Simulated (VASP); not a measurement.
Output of a VASP run:

**OSZICAR**
```
       N       E                     dE             d eps       ncg     rms          rms(c)
DAV:   1     0.173985839055E+03    0.17399E+03   -0.10454E+04  1456   0.146E+03
DAV:   2    -0.135794388012E+02   -0.18757E+03   -0.18148E+03  1717   0.507E+02
DAV:   3    -0.233813655984E+02   -0.98019E+01   -0.93910E+01  2103   0.984E+01
DAV:   4    -0.239636380226E+02   -0.58227E+00   -0.58135E+00  2112   0.240E+01
DAV:   5    -0.239834507393E+02   -0.19813E-01   -0.19806E-01  2208   0.356E+00    0.129E+01
DAV:   6    -0.206764571833E+02    0.33070E+01   -0.15607E+01  2342   0.385E+01    0.461E+00
DAV:   7    -0.205361483945E+02    0.14031E+00   -0.79260E-01  2090   0.101E+01    0.277E+00
DAV:   8    -0.205242443803E+02    0.11904E-01   -0.17296E-01  1978   0.464E+00    0.847E-01
DAV:   9    -0.205207294626E+02    0.35149E-02   -0.32543E-02  2029   0.192E+00    0.449E-01
DAV:  10    -0.205209544022E+02   -0.22494E-03   -0.20866E-03  2202   0.584E-01    0.158E-01
DAV:  11    -0.205208546594E+02    0.99743E-04   -0.66442E-04  1910   0.269E-01    0.416E-02
DAV:  12    -0.205208530673E+02    0.15920E-05   -0.39746E-05  1974   0.749E-02    0.879E-03
DAV:  13    -0.205208533398E+02   -0.27242E-06   -0.21998E-06  1551   0.230E-02
   1 F= -.20520853E+02 E0= -.20520707E+02  d E =-.438243E-03
```

**OUTCAR**
```
------------------------ aborting loop because EDIFF is reached ----------------------------------------
  FORCE on cell =-STRESS in cart. coord.  units (eV):
  Direction    XX          YY          ZZ          XY          YZ          ZX
  --------------------------------------------------------------------------------------
  Total        0.8309822      0.8309822      0.8309822     -0.0000000     -0.0000000     -0.0000000
  in kB       62.9460882     62.9460882     62.9460882     -0.0000000     -0.0000000     -0.0000000
  external PRESSURE =      62.9460882 kB  Pullay stress =       0.0000000 kB
  volume of cell :       21.15
      direct lattice vectors                 reciprocal lattice vectors
     0.000000000  2.195000000  2.195000000    -0.227790433  0.227790433  0.227790433
     2.195000000  0.000000000  2.195000000     0.227790433 -0.227790433  0.227790433
     2.195000000  2.195000000  0.000000000     0.227790433  0.227790433 -0.227790433
  FREE ENERGIE OF THE ION-ELECTRON SYSTEM (eV)
  ---------------------------------------------------
  free  energy   TOTEN  =       -20.5208533398 eV

  energy  without entropy=      -20.5204150971  energy(sigma->0) =      -20.52070726
```
(Selected blocks of OUTCAR.)

File POSCAR:
```
NbN
1
    0.0000000000     2.1950000000     2.1950000000
    2.1950000000     0.0000000000     2.1950000000
    2.1950000000     2.1950000000     0.0000000000
Nb N
1 1
Direct
  0.0000000000   0.0000000000   0.0000000000
  0.5000000000   0.5000000000   0.5000000000
```

Reconstruct the remaining input files.

One answer among several that fit: the input of the run itself, PBE GGA, plane waves, VASP's PBE PAW potentials (set 64).

INCAR:
```
SYSTEM = NbN
PREC = Accurate
ENCUT = 520
EDIFF = 1E-6
NELM = 100
ALGO = Normal
LREAL = .FALSE.
LASPH = .TRUE.
ISMEAR = 1
SIGMA = 0.1
GGA = PE
LMAXMIX = 4
LWAVE = .FALSE.
LCHARG = .FALSE.
ISIF = 2
```

### KPOINTS
```
Automatic mesh
0
Gamma
11 11 11
0 0 0
```

POTCAR, in this order: Nb_sv N (PBE.64 set). Program: vasp_std.

The compound is NbN in the rock salt structure, the cubic δ form, which competes with hexagonal ones. The cell was not relaxed at this level. VASP warned that the highest band is occupied, so more bands are needed.
